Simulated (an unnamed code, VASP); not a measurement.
## TiSe2 (1T-TiSe2 monolayer) in two plane-wave programs

Wanted: the spread between two codes on one cell, functional and k mesh. The structure shown is the start of the unnamed-code relaxation below; VASP solves that cell, so the two are compared at the walk's first step.

Method: plane waves, with VASP 6.6.1 beside it; PBE with D3(BJ), in the unnamed code.

## Step 1: Set-up

The cell holds 3 atoms: 2 Se and 1 Ti. Cell: a = 3.540 Å, b = 3.540 Å, c = 30.610 Å, α = 90.0°, β = 90.0°, γ = 120.0°. Vacuum lies along c. The height across the vacuum is the one that the program set for its solve, not the one typed.

## Step 2: unnamed code: relaxation, PBE with D3(BJ)

The unnamed code runs on its default PAW (the set named soft_2) files.

The two programs are compared at the cell with which this relaxation starts, whose forces are those of its first step.

input.yaml reads:

```yaml
crystal:
  lattice:
    - [3.54, 0.0, 0.0]
    - [-1.77, 3.0657299294, 0.0]
    - [0.0, 0.0, 21.4049375912]
  atoms:
    - { symbol: Se, position: [0.6666666667, 0.3333333333, 0.4204637347] }
    - { symbol: Ti, position: [0.0, 0.0, 0.5] }
    - { symbol: Se, position: [0.3333333333, 0.6666666667, 0.5795362653] }
  periodic: [true, true, false]
kpoints:
  mp_grid: { grid: [12, 12, 1] }
hamiltonian:
  xc: pbe
  dispersion: d3bj
scf:
  occupations: { method: fermi_dirac, width: 0.05 }
  convergence: { dr2_threshold: 1.0e-09 }
relax:
  f_tol: 0.004
  max_steps: 90
  cell: {}
output:
  write_potential: true
  write_density: true
  volumetric_format: npy
```

Started as:

```console
> dft run input.yaml --threads 4 --pin off --max-ram 6144MiB --backend cpu --events-out ev --progress --plain --runs-dir out
```

Numbers of over 12 decimals in the logs are rounded to 6 here.

The log of the run:

```text
Warning: crystal.periodic: the lattice vector that does not repeat stood 0.000° off the slab's normal, 21.405 Å along it as the deck builds it. The run solves the slab on a vector along the normal, 30.610 Å long, with every atom where it was (on the deck's vector they left 18.00 Å outside them, and the widest stretch free of ions among them is 1.70 Å). A fractional position that the run reports is one of the run's ce [...]
Warning: relax.cell: scf.convergence.dr2_threshold = 1e-9 eV is looser than the 1.66952013822e-10 eV advised for a relaxation that steers and ends on the stress (1e-10 eV for each atom of the cell: 3, times the square of relax.cell.stress_2d_tol = 0.05 N/m over 13.4 Å (the atoms' height at the walk's start and 5 Å past either face), 3.730e-2 GPa, over a crystal's default 0.05). What an SCF threshold leaves in a stress goes as its square root, and in the free energy as the threshold itself, and one threshold admits the most on a small cell: [figures from the program's tests cut] Set scf.convergence.dr2_threshold to 1.66952013822e-10 eV or tighter. [rest of the remark cut]
crystal.periodic: the lattice vector that does not repeat stood 0.000° off the slab's normal, 21.405 Å along it as the deck builds it. The run solves the slab on a vector along the normal, 30.610 Å long, with every atom where it was (on the deck's vector they left 18.00 Å outside them, and the widest stretch free of ions among them is 1.70 Å). A fractional position that the run reports is one of the run's cell, which [...]
Engine: dft, aarch64-unknown-linux-gnu
Pseudopotentials: kind: paw
Pseudopotential: Se, paw, valence charge 16, recommended cutoff 420 eV (normal), Se.paw
Pseudopotential: Ti, paw, valence charge 12, recommended cutoff 420 eV (normal), Ti.paw
Functional definition: PBE
  parameter kappa = 0.804
  parameter beta = 0.066725
  exchange = pbe_x(kappa = kappa, mu = beta*pi^2/3)
  correlation = pbe_c(beta = beta)
Crystal: 3 atoms, lattice volume = 332.199 Å³
Basis set: ecut = 420 eV, 6421 PW (Γ), exchange–correlation on 48×48×432 points (8 copies of the dense FFT grid, shifted against one another)
Bands: 27, of which v1, the nominal top of the filled ones, is band 22 counted from 1 (21 counted from 0)
Symmetry: 12 space group operations
Space group: P-3m1 (ITA 164), of the structure as read, at distance tolerance 6.9e-5 Å
k-points: 19 of 144
[...]
iter 1 solved again at ethr=1.04e-6 eV; its pass at ethr=3.10e-3 eV (dr2=4.56e-4 eV) is discarded
SCF iter   1: F=—  HF=-13442.098839 eV  |F-HF|=—  |Δ(HF+E_count)|=         —  Δρ=2.04e-4  dr2=4.14e-4  ethr=1.04e-6  ⟨swp⟩=3.2  Hψ=3142  notcnv=0
preconditioner: auto → LDOS  [metal: Δε(μ)=0.058 eV  Ē_g=7.129 eV  σ=0.050 eV  W_gap=0.27  n_scr=18 (ndim 8)  ℏωp=8.3 eV  f_vac=0.775  D(μ)=1.07/eV (n_scr^D=6)  β→1.0]
SCF iter   2: F=—  HF=-13442.098881 eV  |F-HF|=—  |Δ(HF+E_count)|=   4.18e-5  Δρ=2.71e-4  dr2=8.09e-4  ethr=9.41e-7  ⟨swp⟩=2.0  Hψ=659  notcnv=0
SCF iter   3: F=—  HF=-13442.098795 eV  |F-HF|=—  |Δ(HF+E_count)|=   8.53e-5  Δρ=1.86e-5  dr2=2.49e-6  ethr=9.41e-7  ⟨swp⟩=2.7  Hψ=695  notcnv=0
SCF iter   4: F=—  HF=-13442.098890 eV  |F-HF|=—  |Δ(HF+E_count)|=   9.49e-5  Δρ=8.17e-6  dr2=3.33e-7  ethr=5.66e-9  ⟨swp⟩=3.4  Hψ=941  notcnv=0
SCF iter   5: F=—  HF=-13442.098890 eV  |F-HF|=—  |Δ(HF+E_count)|=   8.87e-8  Δρ=1.72e-6  dr2=6.81e-9  ethr=7.57e-10  ⟨swp⟩=3.1  Hψ=813  notcnv=0
SCF iter   6: F=-13442.098890 eV  HF=-13442.098890 eV  |F-HF|=4.60e-9  |Δ(HF+E_count)|=   4.81e-8  Δρ=3.92e-7  dr2=4.18e-10  ethr=2.27e-12  ⟨swp⟩=11.9  Hψ=3611  notcnv=0
SCF 5 converged in 6 iterations: F = -13442.098890 eV  dr2 = 4.18e-10
relax step   5: F+E_penalty+E_count = -13442.09889030 eV  Δ(F+E_penalty+E_count) = -1.849e-4 eV  max|allowed force component| = 7.840e-5 eV/Å  Δτ_max = 0.0018 Å  P = +0.004 N/m  Ω = 321.194 Å³  energy of the carried Pulay correction = +1.461e-4 eV  fix = [c, alpha, beta]  reactions: c +0.000 N/m  (6 SCF iters, accepted)
Initial wavefunctions: pseudopotential atomic-orbital guess (no wavefunctions were taken with the density)
iter 1 solved again at ethr=1.78e-6 eV; its pass at ethr=3.10e-3 eV (dr2=7.84e-4 eV) is discarded
SCF iter   1: F=—  HF=-13442.098609 eV  |F-HF|=—  |Δ(HF+E_count)|=         —  Δρ=1.22e-5  dr2=1.07e-7  ethr=1.78e-6  ⟨swp⟩=4.9  Hψ=4460  notcnv=0
eigensolver tolerance schedule: the retry pair's looser diagonalisation over-reported the residual by 7306.66 of it (diagonalisation noise at an unbounded share of the residual, at the tolerance the schedule requests for it); recorded, not acted on — ethr = c·dr2/N_el stays at c = 1.0e-1
preconditioner: auto → LDOS  [metal: Δε(μ)=0.056 eV  Ē_g=7.133 eV  σ=0.050 eV  W_gap=0.27  n_scr=18 (ndim 8)  ℏωp=8.3 eV  f_vac=0.776  D(μ)=1.08/eV (n_scr^D=6)  β→1.0]
SCF iter   2: F=—  HF=-13442.098704 eV  |F-HF|=—  |Δ(HF+E_count)|=   9.49e-5  Δρ=5.08e-6  dr2=2.46e-7  ethr=2.44e-10  ⟨swp⟩=5.5  Hψ=1684  notcnv=0
SCF iter   3: F=—  HF=-13442.098704 eV  |F-HF|=—  |Δ(HF+E_count)|=   9.15e-8  Δρ=2.03e-6  dr2=2.78e-8  ethr=2.44e-10  ⟨swp⟩=2.4  Hψ=962  notcnv=0
SCF iter   4: F=—  HF=-13442.098704 eV  |F-HF|=—  |Δ(HF+E_count)|=   2.12e-9  Δρ=6.82e-7  dr2=1.34e-9  ethr=6.32e-11  ⟨swp⟩=2.9  Hψ=734  notcnv=0
SCF iter   5: F=-13442.098704 eV  HF=-13442.098704 eV  |F-HF|=7.09e-10  |Δ(HF+E_count)|=   4.72e-9  Δρ=1.20e-7  dr2=6.43e-11  ethr=2.27e-12  ⟨swp⟩=14.8  Hψ=3867  notcnv=0
SCF 6 converged in 5 iterations: F = -13442.098704 eV  dr2 = 6.43e-11
relax step   6: F+E_penalty+E_count = -13442.09870406 eV  Δ(F+E_penalty+E_count) = +1.862e-4 eV  max|allowed force component| = 1.826e-5 eV/Å  Δτ_max = 0.0000 Å  P = +0.006 N/m  Ω = 321.194 Å³  fix = [c, alpha, beta]  reactions: c +0.000 N/m  stress off target by 6.46e-3 N/m on what of the cell is left free  SCF on the basis re-selected at this cell (its energy is not comparable with the rows above)  (5 SCF iters)
basis re-selected at this cell: Δ(F+E_penalty+E_count) = +1.862e-4 eV, ΔP = +0.003 N/m vs the last step (what re-selecting the basis moved, of the pressure what is left beyond the Pulay correction that the steps carried, after the strain that the cell walked since its last selection, with what the two solves' SCF thresholds leave and, on support functions, any second-order correction that the steps lacked; it is no m [...]
WARN: The output density's exchange-correlation potential varies sharply where the density is thin. Do not read a vacuum level from v_tot or v_xc, or from such a field of the output density. On a cell that repeats whose density bears no net charge and no dipole along the vacuum's axis use v_es (v_loc + v_h of the components); under efield.dipole_correction with no amplitude use v_es + v_field, which holds any externa [...]
SCF converged after 5 iterations
Free energy (F): -13442.098704 eV
Harris-Foulkes:  -13442.098704 eV  (|F-HF|=7.09e-10)
Internal energy: -13442.090491 eV  (E = F + TS)
E sigma→0 (E₀):  -13442.094597 eV
Entropy (-TS):   -0.008213 eV (-2.738 meV/atom)
Fermi energy:    -5.291283 eV
--- Per-component energies (eV) ---
  E_band       = -1576.433969
  E_kinetic    = 509.664838
  E_local      = -106091.002873  (includes V_loc(G=0)·N_el)
  E_nonlocal   = -1185.176227
  E_hartree    = 52620.254222
  E_xc         = -306.955759
  E_vxc        = -319.660874  (∫ρ·V_xc dr)
  E_paw        = -4868.896547  (= ΣΔE_a)
  E_vpaw       = 269.232489  (= ΣTr[D̂ρ^β])
  E_aug_tail   = -0.001083  (compensation charges beyond the density's cutoff)
  E_ewald      = 45880.943341
  E_disp       = -0.920402  (pairwise vdW)
  E_smearing   = -0.008213  (= −TS)
  E_closure    = -0.000000  (closes the sum)
  Σ components = -13442.098704   (vs F -13442.098704, Δ=0.00e0)
--- Forces (eV/Å), atoms counted from 1 ---
  atom   1  Se    -0.00000000    -0.00000000     0.00001826
  atom   2  Ti     0.00000000     0.00000000     0.00000000
  atom   3  Se     0.00000000     0.00000000    -0.00001826
  max |Σ_I F_I| component: 3.47e-18 eV/Å
--- 2D stress c σ (N/m, compression-positive) ---
        0.006458       0.000000      -0.000000
        0.000000       0.006458       0.000000
       -0.000000       0.000000       0.000000
  P = ½ c Tr σ = 0.0065 N/m
--- Band table (eV; the first three rows and the last of 19) ---
  k-point 0: bands = [... 18 lower, -7.3537, -6.8238, -4.7458, -4.7458, -4.6585, -4.6585, -4.4919, -1.6820, ... 1 higher]
  k-point 1: bands = [... 18 lower, -7.3344, -6.5320, -5.5872, -5.2468, -4.6447, -4.2012, -4.1368, -2.0807, ... 1 higher]
  k-point 2: bands = [... 18 lower, -7.2983, -6.8270, -6.2877, -5.7292, -4.7695, -3.8710, -3.8567, -2.6117, ... 1 higher]
  k-point 18: bands = [... 18 lower, -9.2802, -8.0342, -7.5934, -7.5934, -3.9897, -3.7669, -3.7669, -2.2672, ... 1 higher]
  the weakly bound empty levels are not read free of the cell's end (no_gap_told)
--- Relaxed structure (5 steps of the walk, 5 accepted, 1 SCFs on fresh bases) ---
  F+E_penalty+E_count = -13442.09870406 eV   max|allowed force component| = 1.826e-5 eV/Å   (the final SCF, on the basis selected at the relaxed cell)
  cell:  # Å, volume = 321.1943 Å³
    - [3.480870, 0, 0]
    - [-1.740435, 3.014522, 0]
    - [0, 0, 30.609875]
  atoms:
    - { symbol: Se, position: [0.666667, 0.333333, 0.298468] }
    - { symbol: Ti, position: [0, 0, 0.349641] }
    - { symbol: Se, position: [0.333333, 0.666667, 0.400814] }
```

Elapsed: 14 s, on 4 threads of Arm Neoverse V2, shared host.

In the SCF lines HF is the Harris–Foulkes energy and dr2 the Hartree energy of the density residual, in eV; the loop may stop once dr2 is under the threshold and the program's other checks hold. Hψ counts applications of the Hamiltonian.

## Step 3: VASP: single point, PBE with D3(BJ), start cell

The same cell, functional, mesh and smearing now go to VASP, with its own data sets.

Lines of VASP's logs that name or quote its potential files are left out.

INCAR reads:

```
SYSTEM = TiSe2
PREC = Accurate
ENCUT = 400
EDIFF = 1E-06
NELM = 120
ISMEAR = -1
SIGMA = 0.05
LREAL = .FALSE.
ALGO = Normal
GGA = PE
IVDW = 12
NBANDS = 18
LASPH = .TRUE.
LORBIT = 11
LWAVE = .FALSE.
LCHARG = .FALSE.
ISIF = 2
LDIPOL = .TRUE.
IDIPOL = 3
DIPOL = 0.5 0.5 0.35
LVHAR = .TRUE.
GGA_COMPAT = .FALSE.
NELMDL = -8
```

POSCAR reads:

```
TiSe2
1.0
    3.5400000000      0.0000000000      0.0000000000
   -1.7700000000      3.0657300000      0.0000000000
    0.0000000000      0.0000000000     30.6098750000
Se Ti
2 1
Direct
    0.6666666667      0.3333333333      0.2940227623
    0.3333333333      0.6666666667      0.4052593485
    0.0000000000      0.0000000000      0.3496410554
```

KPOINTS reads:

```
Automatic mesh
0
Gamma
12 12 1
0 0 0
```

Potentials, in the order of the species: Se and Ti_sv (PBE family, release 64).

Started as:

```console
> mpirun -np 1 vasp_std
```

The log of the run:

```text
[banner, memory and clock lines left out]
running    1 mpi-ranks, on    1 nodes
 distrk:  each k-point on    1 cores,    1 groups
 distr:  one band on    1 cores,    1 groups

 POSCAR found type information on POSCAR SeTi
 POSCAR found :  2 types and       3 ions
 LDA part: xc-table for (Slater+PW92), standard interpolation
 POSCAR, INCAR and KPOINTS ok, starting setup
 FFT: planning ... GRIDC
 FFT: planning ... GRID_SOFT
 FFT: planning ... GRID
 WAVECAR not read
 entering main loop
       N       E                     dE             d eps       ncg     rms          rms(c)
DAV:   1     0.150966104172E+03    0.15097E+03   -0.94439E+03   844   0.811E+02
DAV:   2     0.185142924577E+01   -0.14911E+03   -0.14665E+03   914   0.220E+02
DAV:   3    -0.205051531719E+02   -0.22357E+02   -0.22294E+02  1204   0.774E+01
DAV:   4    -0.214266854436E+02   -0.92153E+00   -0.91968E+00   950   0.152E+01
DAV:   5    -0.214986695596E+02   -0.71984E-01   -0.71960E-01  1082   0.313E+00
DAV:   6    -0.214993024291E+02   -0.63287E-03   -0.63275E-03   968   0.386E-01
DAV:   7    -0.214993263173E+02   -0.23888E-04   -0.23888E-04  1050   0.585E-02
DAV:   8    -0.214993265144E+02   -0.19702E-06   -0.19697E-06   968   0.639E-03    0.118E+01
DAV:   9    -0.208581581474E+02    0.64117E+00   -0.48761E+01   792   0.441E+01    0.164E+01
DAV:  10    -0.187350728959E+02    0.21231E+01   -0.52260E+01   886   0.422E+01    0.622E+00
DAV:  11    -0.179927066561E+02    0.74237E+00   -0.39584E+00   748   0.143E+01    0.120E+00
DAV:  12    -0.180076565105E+02   -0.14950E-01   -0.22354E-01   908   0.306E+00    0.143E+00
DAV:  13    -0.179834527549E+02    0.24204E-01   -0.17413E-01   854   0.274E+00    0.324E-01
DAV:  14    -0.179854039317E+02   -0.19512E-02   -0.39286E-02   774   0.143E+00    0.479E-01
[...]
DAV:  20    -0.179816626255E+02   -0.12045E-03   -0.36860E-05   842   0.423E-02    0.942E-03
DAV:  21    -0.179817458060E+02   -0.83180E-04   -0.11712E-05   794   0.245E-02    0.242E-03
DAV:  22    -0.179817697156E+02   -0.23910E-04   -0.86724E-07   688   0.436E-03    0.205E-03
DAV:  23    -0.179817877001E+02   -0.17985E-04   -0.94106E-07   710   0.473E-03    0.109E-03
DAV:  24    -0.179817971151E+02   -0.94150E-05   -0.38059E-07   598   0.243E-03    0.590E-04
DAV:  25    -0.179818019276E+02   -0.48126E-05   -0.16245E-07   584   0.128E-03    0.450E-04
DAV:  26    -0.179818044474E+02   -0.25198E-05   -0.77233E-08   546   0.124E-03    0.154E-04
DAV:  27    -0.179818052055E+02   -0.75811E-06   -0.18974E-08   474   0.458E-04
   1 F= -.18845336E+02 E0= -.18841803E+02  d E =-.706672E-02
```

Parts of OUTCAR (step 3):

```text
ion  position               nearest neighbor table
   1  0.667  0.333  0.294-   3 2.66   3 2.66   3 2.66
   2  0.333  0.667  0.405-   3 2.66   3 2.66   3 2.66
   3  0.000  0.000  0.350-   1 2.66   2 2.66   1 2.66   2 2.66   1 2.66   2 2.66

  LATTYP: Found a hexagonal cell.
 ALAT       =     3.5400000000
 C/A-ratio  =     8.6468573446

 Subroutine GETGRP returns: Found 12 space group operations
 (whereof  6 operations were pure point group operations)

The static configuration has the point symmetry C_3v.
 The point group associated with its full space group is D_3d.

 Found     19 irreducible k-points:

   k-points           NKPTS =     19   k-points in BZ     NKDIM =     19   number of bands    NBANDS=     18

   dimension x,y,z NGX =    24 NGY =   24 NGZ =  200
   dimension x,y,z NGXF=    48 NGYF=   48 NGZF=  400

   ENCUT  =  400.0 eV  29.40 Ry    5.42 a.u.   5.77  5.77 49.92*2*pi/ulx,y,z

   NELECT =      24.0000    total number of electrons

 k-points in reciprocal lattice and weights: Automatic mesh
   0.00000000  0.00000000  0.00000000       0.007
   0.08333333  0.00000000  0.00000000       0.042
   0.16666667 -0.00000000  0.00000000       0.042
   0.25000000  0.00000000  0.00000000       0.042
   0.33333333  0.00000000  0.00000000       0.042
   0.41666667  0.00000000  0.00000000       0.042
   0.50000000  0.00000000  0.00000000       0.021
   0.08333333  0.08333333  0.00000000       0.042
   0.16666667  0.08333333  0.00000000       0.083
[...]
0.33333333  0.25000000  0.00000000       0.083
   0.33333333  0.33333333  0.00000000       0.014

 dipolmoment           0.000000      0.000000     -0.000001 electrons x Angstroem

 average (electrostatic) potential at core
       1 -61.2639       2 -61.2639       3 -85.2102

 E-fermi :  -3.3766

 k-point     1 :       0.0000    0.0000    0.0000
  band No.  band energies     occupation
    ...
      6     -16.0143      2.00000
      7      -7.6634      2.00000
      8      -4.9984      2.00000
      9      -4.9236      2.00000
     10      -4.9236      2.00000
     11      -2.7844      0.00001
     12      -2.7819      0.00001
     13      -2.7819      0.00001
     14      -2.7078      0.00000
     15      -2.7078      0.00000
    ...

 k-point     2 :       0.0833    0.0000    0.0000
  band No.  band energies     occupation
    ...
      7      -7.5739      2.00000
      8      -5.4187      2.00000
      9      -4.9126      2.00000
     10      -4.6155      2.00000
     11      -3.5571      1.94730
     12      -3.2066      0.06455
     13      -2.8108      0.00002
     14      -2.3644      0.00000
     15      -2.3346      0.00000
     16      -0.6624      0.00000
    ...

 k-point     3 :       0.1667   -0.0000    0.0000
  band No.  band energies     occupation
    ...
      8      -5.9152      2.00000
      9      -4.9017      2.00000
     10      -4.7218      2.00000
     11      -4.4643      2.00000
     12      -3.6217      1.98525
     13      -2.9128      0.00019
     14      -2.1636      0.00000
     15      -2.0663      0.00000
     16      -1.0961      0.00000
     17      -0.4827      0.00000
    ...

 Edisp (eV)   -0.86353

  Total      -2.86153    -2.86153    -5.09734     0.00000     0.00000     0.00000
  in kB     -13.80101   -13.80101   -24.58414     0.00000     0.00000     0.00000
  external pressure =      -17.40 kB  Pullay stress =        0.00 kB

  energy-cutoff  :      400.00
  volume of cell :      332.20
      direct lattice vectors                 reciprocal lattice vectors
     3.540000000  0.000000000  0.000000000     0.282485876  0.163093293  0.000000000
    -1.770000000  3.065730000  0.000000000     0.000000000  0.326186585  0.000000000
     0.000000000  0.000000000 30.609875000     0.000000000  0.000000000  0.032669196

 POSITION                                       TOTAL-FORCE (eV/Angst)
 -----------------------------------------------------------------------------------
      1.77000      1.02191      9.00000         0.000000     -0.000000      1.473242
     -0.00000      2.04382     12.40494        -0.000000      0.000000     -1.473242
      0.00000      0.00000     10.70247        -0.000000     -0.000000      0.000000
 -----------------------------------------------------------------------------------
    total drift:                               -0.000000      0.000000      0.000039

  FREE ENERGIE OF THE ION-ELECTRON SYSTEM (eV)
  ---------------------------------------------------
  free  energy   TOTEN  =       -18.8453359803 eV

  energy  without entropy=      -18.8382692612  energy(sigma->0) =      -18.84180262

 vacuum level on the upper side and lower side of the slab         1.978         1.978

 total charge
# of ion       s       p       d       tot
------------------------------------------
    1        1.477   2.294   0.027   3.798
    2        1.477   2.294   0.027   3.798
    3        2.162   6.124   1.754  10.040
--------------------------------------------------
tot          5.117  10.711   1.808  17.636

[... 3 further parts left out ...]
```

This run has no spin polarisation, so a moment on Ti, if there is one, isn't seen.

## Step 4: Differences

Known differences besides the potentials themselves: the unnamed code cuts the interaction across the vacuum, VASP repeats the sheet with a dipole correction (LDIPOL); the data sets hold 44 valence electrons in the unnamed code (on its default PAW (the set named soft_2) files) and 24 in VASP; the cutoff is 420 eV in the unnamed code and 400 eV in VASP. Total energies have different zeros and are not compared.

Forces (eV/Å; atoms numbered as in POSCAR):

```csv
atom,"unnamed code x, y, z","VASP x, y, z"
Se1,"0.000, 0.000, 1.490","0.000, 0.000, 1.473"
Se2,"0.000, 0.000, -1.490","0.000, 0.000, -1.473"
Ti3,"0.000, 0.000, 0.000","0.000, 0.000, 0.000"
```

The forces differ by 8.0 meV/Å r.m.s., which is 1.1 % of the r.m.s. force of 0.694 eV/Å (both taken over all components). Where the cell holds vacuum, a pressure given here is an average over it and none of the material.

## Step 5: Outcome

| Property | Result |
| --- | --- |
| r.m.s. force difference (single point, PBE with D3(BJ), start cell) | 1.1 % of the r.m.s. force |

What this shows: The r.m.s. force difference is 1.1 % of the r.m.s. force (single point, PBE with D3(BJ), start cell), within the 3 % picked in this series as the mark of a large difference. The data sets hold unlike numbers of valence electrons (44 in the unnamed code and 24 in VASP), so part of the differences may come from the potentials. Such differences can come from data sets, numerical settings and the points named under the comparisons, not from the functional's error against experiment.

[Lines on the potential files, build, host, timing and source positions are cut from VASP's logs without a mark.]

[Logs are printed without paths, hosts, clocks, repeated set-up lines and the standing remarks that a program may print on its own settings, such as how far it seeks lower states.]

[Hosts, paths, dates, database ids (printed as entryN), source tags and the programs' standing remarks are cut or masked in the printed files.]

[VASP runs that did not converge can be left out without a line of their own.]
